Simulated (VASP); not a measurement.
# BeRu (P-6m2) in VASP: settings compared

The runs below take BeRu through elastic constants, equation of state, with r2SCAN, BLYP+D3(BJ).

Everything below comes from runs of VASP 6.6.1. Logs are shortened: lines on timing, memory, paths and dates and some standing lists are left out, and cuts for length are marked.

### 1 The crystal as given

The structure is hexagonal, space group P-6m2 (No. 187). Conventional cell: a = 2.499 Å, b = 2.499 Å, c = 3.796 Å, α = 90.00°, β = 90.00°, γ = 120.00°. Around Be (site symmetry -6m2) lie 6 Ru at 2.38 Å and 6 Be at 2.50 Å. Ru (site symmetry -6m2) is surrounded by 6 Be at 2.38 Å and 6 Ru at 2.50 Å.

The cell was built by a generator and needn't be a form met in nature.

### 2 Elastic constants, r2SCAN

File POSCAR:

```
BeRu
1.0
    2.4993717800      0.0000000000      0.0000000000
   -1.2496858900      2.1645194500      0.0000000000
    0.0000000000      0.0000000000      3.7955181000
Be Ru
1 1
Direct
    0.0000000000      0.0000000000      0.5000000000
    0.6666666700      0.3333333300      0.0000000000
```

File INCAR.step1:

```
PREC     = Accurate       # precision mode
ENCUT    = 600            # plane-wave cutoff, eV
EDIFF    = 1E-8           # SCF threshold, eV
ISMEAR   = 1              # smearing method
SIGMA    = 0.1            # smearing width, eV
LREAL    = F              # projectors in reciprocal space
LASPH    = T              # aspherical terms in the spheres
NELM     = 100            # most SCF steps
ALGO     = Normal         # electronic algorithm
ISIF     = 3              # what is computed and relaxed
LWAVE    = F              # write WAVECAR
LCHARG   = F              # write CHGCAR
METAGGA  = R2SCAN         # meta-GGA
LMIXTAU  = T            
IBRION   = 2              # ionic algorithm
NSW      = 40             # ionic steps
EDIFFG   = -0.002         # ionic threshold
```

File INCAR.step2:

```
PREC     = Accurate       # precision mode
ENCUT    = 600            # plane-wave cutoff, eV
EDIFF    = 1E-8           # SCF threshold, eV
ISMEAR   = 1              # smearing method
SIGMA    = 0.1            # smearing width, eV
LREAL    = F              # projectors in reciprocal space
LASPH    = T              # aspherical terms in the spheres
NELM     = 100            # most SCF steps
ALGO     = Normal         # electronic algorithm
ISIF     = 3              # what is computed and relaxed
LWAVE    = F              # write WAVECAR
LCHARG   = F              # write CHGCAR
METAGGA  = R2SCAN         # meta-GGA
LMIXTAU  = T            
IBRION   = 6              # ionic algorithm
NFREE    = 2            
POTIM    = 0.015          # step
NSW      = 1              # ionic steps
```

File KPOINTS:

```
Automatic mesh
0
Gamma
  9 9 5
```

Potentials or basis: VASP PAW PBE potentials, release 64 (Be, Ru_pv).

On the command line:

```sh
cat potpaw_PBE.64/Be/POTCAR potpaw_PBE.64/Ru_pv/POTCAR > POTCAR
cp INCAR.step1 INCAR
mpirun -np 1 vasp_std > vasp.out
cp CONTCAR POSCAR
cp INCAR.step2 INCAR
mpirun -np 1 vasp_std > vasp.out
```

OUTCAR:

```text
PREC = Accurate
   ENCUT = 600
   EDIFF = 1E-8
   ISMEAR = 1
   LREAL = F
   LASPH = T
   NELM = 100
   ISIF = 3
   METAGGA = R2SCAN
   IBRION = 6
   NFREE = 2
   POTIM = 0.015
   NSW = 1

 ion  position               nearest neighbor table
   1  0.000  0.000  0.500-   2 2.36   2 2.36   2 2.36   2 2.36   2 2.36   2 2.36
   2  0.667  0.333  0.000-   1 2.36   1 2.36   1 2.36   1 2.36   1 2.36   1 2.36

  LATTYP: Found a hexagonal cell.
 ALAT       =     2.6974999517
 C/A-ratio  =     1.3182575327

  Lattice vectors:

 A1 = (   2.6974999517,   0.0000000000,   0.0000000000)
 A2 = (  -1.3487499758,   2.3361034787,   0.0000000000)
 A3 = (   0.0000000000,   0.0000000000,   3.5559996307)

Analysis of symmetry for initial positions (statically):
=====================================================================
 Subroutine PRICEL returns:
 Original cell was already a primitive cell.

 Routine SETGRP: Setting up the symmetry group for a
 hexagonal supercell.

 Subroutine GETGRP returns: Found 12 space group operations
 (whereof 12 operations were pure point group operations)
 out of a pool of 24 trial point group operations.

The static configuration has the point symmetry D_3h.

Analysis of symmetry for dynamics (positions and initial velocities):
=====================================================================
 Subroutine PRICEL returns:
 Original cell was already a primitive cell.

 Routine SETGRP: Setting up the symmetry group for a
 hexagonal supercell.

 Subroutine GETGRP returns: Found 12 space group operations
 (whereof 12 operations were pure point group operations)
 out of a pool of 24 trial point group operations.

The dynamic configuration has the point symmetry D_3h.

 Subroutine INISYM returns: Found 12 space group operations
 (whereof 12 operations are pure point group operations),
 and found     1 'primitive' translations

----------------------------------------------------------------------------------------

                                     Primitive cell

  volume of cell :      22.4086

  direct lattice vectors                    reciprocal lattice vectors
     2.697499952  0.000000000  0.000000000     0.370713630  0.214031615  0.000000000
    -1.348749976  2.336103479  0.000000000     0.000000000  0.428063230  0.000000000
     0.000000000  0.000000000  3.555999631     0.000000000  0.000000000  0.281214877

  length of vectors
     2.697499952  2.697499946  3.555999631     0.428063229  0.428063230  0.281214877

  position of ions in fractional coordinates (direct lattice)
     0.000000000  0.000000000  0.500000000
     0.666666670  0.333333330  0.000000000

  ion indices of the primitive-cell ions
   primitive index   ion index
                 1           1
                 2           2

----------------------------------------------------------------------------------------

 KPOINTS: Automatic mesh

Automatic generation of k-mesh.
 Grid dimensions read from file:
 generate k-points for:    9    9    5

 Generating k-lattice:

  Cartesian coordinates                     Fractional coordinates (reciprocal lattice)
     0.041190403  0.023781291  0.000000000     0.111111111  0.000000000  0.000000000
[... 115 lines left out ...]
  Direction    XX          YY          ZZ          XY          YZ          ZX
  --------------------------------------------------------------------------------------
  -------------------------------------------------------------------------------------
  Total        0.0056588      0.0056588     -0.0021684      0.0000000     -0.0000000      0.0000000
  in kB        0.4045966      0.4045966     -0.1550336      0.0000000     -0.0000000      0.0000000
  external PRESSURE =       0.2180532 kB  Pullay stress =       0.0000000 kB
[... 89 lines left out ...]
  FREE ENERGIE OF THE ION-ELECTRON SYSTEM (eV)
  ---------------------------------------------------
  free  energy   TOTEN  =       -29.8969937278 eV

  energy  without entropy=      -29.8973913635  energy(sigma->0) =      -29.89712627

[... ionic steps 4 to 18 ...]

--------------------------------------- Ionic step       19  -------------------------------------------

 number of electron      16.0000002 magnetization

------------------------ aborting loop because EDIFF is reached ----------------------------------------
[... 67 lines left out ...]
--------------------------------------- Ionic step       21  -------------------------------------------

 number of electron      15.9999999 magnetization

 Free energy of the ion-electron system (eV)
  ---------------------------------------------------
  ext. energy  EPLUGINS =         0.00000000
  ---------------------------------------------------
  free energy    TOTEN  =       -29.90244219 eV

  energy without entropy =      -29.90195244  energy(sigma->0) =      -29.90227894

 E-fermi :   9.3469     XC(G=0): -13.6267

 val. band max:        9.1927608720   @ k =   0.2222   0.1111   0.0000
 cond. band min:       9.3495584623   @ k =   0.3333   0.0000   0.0000
 fundamental gap:      0.1567975904
 Fermi energy:         9.3469306102

 k-point     1 :       0.0000    0.0000    0.0000
  band No.  band energies     occupation
      1     -34.3091      2.00000
      2     -33.9722      2.00000
      3     -33.9722      2.00000
      4       0.3711      2.00000
      5       4.8239      2.00000
      6       7.4296      2.00000
      7       7.4296      2.00000
      8       9.9964     -0.00000
      9       9.9964     -0.00000
     10      10.7276     -0.00000
     11      18.7268      0.00000
     12      21.1734      0.00000
[... 331 lines left out ...]
 k-point    24 :       0.3333    0.3333    0.2000
  band No.  band energies     occupation
      1     -34.5631      2.00000
      2     -34.5512      2.00000
      3     -34.1724      2.00000
      4       5.6635      2.00000
      5       5.7547      2.00000
      6       6.2280      2.00000
      7       6.5506      2.00000
      8       7.2482      2.00000
      9      12.9808      0.00000
     10      13.6012      0.00000
     11      15.1056      0.00000
     12      18.7268      0.00000

 [... further k-points ...]

------------------------ aborting loop because EDIFF is reached ----------------------------------------

  FORCE on cell =-STRESS in cart. coord.  units (eV):
  Direction    XX          YY          ZZ          XY          YZ          ZX
  --------------------------------------------------------------------------------------
  -------------------------------------------------------------------------------------
  Total        0.0088642      0.0088642      0.0019170      0.0000000      0.0000000      0.0000000
  in kB        0.6337773      0.6337773      0.1370605      0.0000000      0.0000000      0.0000000
  external PRESSURE =       0.4682051 kB  Pullay stress =       0.0000000 kB
[... 17 lines left out ...]
  FREE ENERGIE OF THE ION-ELECTRON SYSTEM (eV)
  ---------------------------------------------------
  free  energy   TOTEN  =       -29.9024421928 eV

  energy  without entropy=      -29.9019524383  energy(sigma->0) =      -29.90227894

 INTERNAL STRAIN TENSORS FROM STRAINED CELLS
 ============================================

 INTERNAL STRAIN TENSOR FOR ION    1 for displacements in x,y,z  (eV/Angst):
          X           Y           Z          XY          YZ          ZX
  --------------------------------------------------------------------------------
  x     0.00000    -0.00000    -0.00000     4.76014     0.00000    -0.00000
  y     4.77067    -4.76164     0.00000     0.00000    -0.00000     0.00000
  z     0.00000     0.00000     0.00000     0.00000    -0.00036     0.00000

 INTERNAL STRAIN TENSORS FROM DISPLACED ATOMS
 ============================================

 INTERNAL STRAIN TENSOR FOR ION    1 for displacements in x,y,z  (eV/Angst):
          X           Y           Z          XY          YZ          ZX
  --------------------------------------------------------------------------------
  x     0.00000    -0.00000     0.00000     5.07254     0.00000     0.00000
  y     5.07254    -5.07254     0.00000     0.00000     0.00000     0.00000
  z     0.00000     0.00000     0.00000     0.00000     0.00000     0.00000

 INTERNAL STRAIN TENSOR FOR ION    2 for displacements in x,y,z  (eV/Angst):
          X           Y           Z          XY          YZ          ZX
  --------------------------------------------------------------------------------
  x     0.00000     0.00000     0.00000    -5.07204     0.00000     0.00000
  y    -5.07204     5.07204     0.00000     0.00000     0.00000     0.00000
  z     0.00000     0.00000     0.00000     0.00000     0.00000     0.00000

 Eigenvectors and eigenvalues of the dynamical matrix
 ----------------------------------------------------

   1 f  =   17.091215 THz   107.387271 2PiTHz  570.101570 cm-1    70.683554 meV
             X         Y         Z           dx          dy          dz
      0.000000  0.000000  1.778000     0.000000   -0.000000   -0.958146
      1.348750  0.778701  0.000000    -0.000000   -0.000000    0.286279
[... 21 lines left out ...]
   6 f/i=    0.002522 THz     0.015849 2PiTHz    0.084140 cm-1     0.010432 meV
             X         Y         Z           dx          dy          dz
      0.000000  0.000000  1.778000     0.000000   -0.000000    0.286279
      1.348750  0.778701  0.000000    -0.000000   -0.000000    0.958146

--------------------------------------------------------------------------------------------------------

 ELASTIC MODULI CONTR FROM IONIC RELAXATION (kBar)
 Direction    XX          YY          ZZ          XY          YZ          ZX
 --------------------------------------------------------------------------------
 XX        -493.7466    493.7466      0.0000      0.0000      0.0000      0.0000
 YY         493.7466   -493.7466      0.0000     -0.0000      0.0000      0.0000
 ZZ           0.0000      0.0000      0.0000      0.0000      0.0000      0.0000
 XY           0.0000     -0.0000      0.0000   -493.7466      0.0000      0.0000
 YZ           0.0000      0.0000      0.0000      0.0000      0.0000      0.0000
 ZX           0.0000      0.0000      0.0000      0.0000      0.0000      0.0000
 --------------------------------------------------------------------------------

 TOTAL ELASTIC MODULI (kBar)
 Direction    XX          YY          ZZ          XY          YZ          ZX
 --------------------------------------------------------------------------------
 XX        3544.7285   2297.9269   1436.1358      0.0000      0.0000     -0.0000
 YY        2297.9269   3544.7285   1436.1358     -0.0000     -0.0000      0.0000
 ZZ        1436.1358   1436.1358   3011.7768      0.0000      0.0000     -0.0000
 XY           0.0000     -0.0000      0.0000    623.4008      0.0000     -0.0000
 YZ           0.0000      0.0000      0.0000      0.0000    930.2555      0.0000
 ZX          -0.0000      0.0000     -0.0000      0.0000      0.0000    930.2581
 --------------------------------------------------------------------------------
```

Wall time 16 min (1 thread of Intel Xeon 6975P-C (Granite Rapids), shared host); peak memory 0.24 GiB.

Results:

| Property | Result |
| --- | --- |
| Relaxed volume | 11.20 Å³/atom |
| Relaxed cell | a = 2.697 Å, b = 2.697 Å, c = 3.556 Å, α = 90.00°, β = 90.00°, γ = 120.00° |
| Space group after relaxing (to 0.05 Å) | P-6m2 (No. 187) |
| Voigt bulk modulus | 227 GPa |
| Highest phonon frequency at Γ, LO-TO splitting left out | 570 cm⁻¹ |

The path:
| step | energy change (eV) | largest force (eV/Å) | pressure (GPa) | volume (Å³) |
| --- | --- | --- | --- | --- |
| 1 | 0.0000 | 0.0000 | 34.42 | 20.53 |
| 2 | 0.1508 | 0.0000 | -30.11 | 27.67 |
| 3 | -0.3574 | 0.0000 | -6.05 | 23.42 |
| 4 | -0.3580 | 0.0000 | -5.02 | 23.32 |
| 5 | -0.4345 | 0.0000 | -2.24 | 22.72 |
| 6 | -0.4414 | 0.0000 | -1.02 | 22.53 |
| 7 | -0.4419 | 0.0000 | -0.46 | 22.45 |
| 8 | -0.4419 | 0.0000 | -0.59 | 22.47 |
| 9 | -0.4419 | 0.0000 | 0.66 | 22.35 |
| 10 | -0.4420 | 0.0000 | 0.02 | 22.41 |

Final structure:
```
Be Ru
1.0
     2.69750    0.00000    0.00000
    -1.34875    2.33610    0.00000
     0.00000    0.00000    3.55600
Be Ru
1 1
Cartesian
  0.0000 0.0000 1.7780
  1.3487 0.7787 0.0000
```

Phonon frequencies in cm⁻¹ (negative: imaginary):
| q point | frequencies |
| --- | --- |
| (0.000, 0.000, 0.000) | 0 0 0 350 350 570 |

Elastic tensor in Voigt notation (GPa, in the Cartesian axes of the cell as first typed):
```
354 230 144   0   0   0
230 354 144   0   0   0
144 144 301   0   0   0
  0   0   0  93   0   0
  0   0   0   0  93   0
  0   0   0   0   0  62
```

Clamped-ion elastic tensor (GPa):
```
404 180 144   0   0   0
180 404 144   0   0   0
144 144 301   0   0   0
  0   0   0  93   0   0
  0   0   0   0  93   0
  0   0   0   0   0 112
```

Caveat: the PAW data sets were made with another functional, which shifts forces and pressure a little.

### 3 Equation of state, BLYP+D3(BJ) (atoms moved at random, drawn with an rms of 0.15 Å)

File run.py:

```python
from ase.calculators.vasp import Vasp
from ase.eos import EquationOfState
from ase.io import Trajectory
from ase.io import read
from ase.units import GPa

atoms = read('POSCAR')
calc = Vasp(
    directory='calc',
    xc='blyp',
    pp='PBE',
    setups='minimal',
    prec='Accurate',
    encut=500,
    ediff=1e-06,
    ismear=-4,
    sigma=0.1,
    lreal=False,
    lasph=True,
    nelm=80,
    algo='Normal',
    isif=2,
    lwave=False,
    lcharg=False,
    ivdw=12,
    vdw_s6=1.0,
    vdw_s8=2.6996,
    vdw_a1=0.4298,
    vdw_a2=4.2359,
    kpts=[12, 12, 7],
    gamma=True,
)
atoms.calc = calc
cell = atoms.cell.copy()
volumes, energies = [], []
traj = Trajectory('eos.traj', 'w')
for x in [0.94, 0.96, 0.98, 1.0, 1.02, 1.04, 1.06]:
    atoms.set_cell(cell * x ** (1 / 3), scale_atoms=True)
    volumes.append(atoms.get_volume())
    energies.append(atoms.get_potential_energy())
    traj.write(atoms)
    print(f'{x:5.2f} {volumes[-1]:12.5f} {energies[-1]:14.6f}')

v0, e0, B = EquationOfState(volumes, energies, eos='birchmurnaghan').fit()
print(f'V0 = {v0:.4f} A^3, E0 = {e0:.6f} eV, B = {B / GPa:.2f} GPa')
```

File POSCAR:

```
BeRu
1.0
    2.4993717800      0.0000000000      0.0000000000
   -1.2496858900      2.1645194500      0.0000000000
    0.0000000000      0.0000000000      3.7955181000
Be Ru
1 1
Direct
    0.0129930000     -0.0016800000      0.5080730000
    0.7451760000      0.3823830000     -0.0252860000
```

Potentials or basis: VASP PAW PBE potentials, release 64 (Be, Ru).

On the command line:

```sh
python run.py
```

Run time: 8 min. Hardware: 1 thread of Intel Xeon Platinum 8259CL at 2.50GHz (Skylake/Cascade Lake), shared host; peak memory 0.25 GiB.

The run converged. Its results:

```yaml
Equilibrium_volume: "11.39 Å³/atom (rough: see the caveat)"
Bulk_modulus_at_fixed_shape_and_positions: 229 GPa (rough)
```

Energy against volume, from the lowest point:
| volume (Å³/atom) | energy (meV/atom) |
| --- | --- |
| 9.651 | 236.20 |
| 9.856 | 172.82 |
| 10.061 | 120.30 |
| 10.267 | 77.63 |
| 10.472 | 43.90 |
| 10.677 | 18.27 |
| 10.883 | 0.00 |

Caveat: the minimum lies near or beyond the end of the volumes run; the cell was scaled at fixed shape and fractional positions, which overstates the stiffness of a crystal with free parameters, most of all of layers and chains; the PAW data sets were made with another functional, which shifts forces and pressure a little.
